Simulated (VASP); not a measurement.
Energy against volume of Be$_{2}$C (antifluorite). Method: r2SCAN meta-GGA, VASP's PBE PAW potentials (set 64) (plane waves; VASP 6.6.1). Run with 520 eV cut-off, 9×9×9 Γ-centred mesh, Gaussian smearing of 0.050 eV, potentials Be C.

```csv
V (Å³/atom),E (eV/atom)
6.351,-6.47326
6.554,-6.48626
6.757,-6.49039
6.959,-6.48675
```

**Question.** Fit these four points and predict the energy of the run at 7.162 Å³/atom.

**Answer.** A cubic in V^(−2/3), the third-order Birch-Murnaghan form, passes through the four points with V0 = 6.76 Å³/atom and B0 = 205 GPa, and gives -6.4762 eV/atom there. The run gave -6.4763 eV/atom, -0.1 meV/atom from the fit; all five points give B0 = 204 GPa.

The compound is Be2C in the antifluorite structure. It was relaxed first.
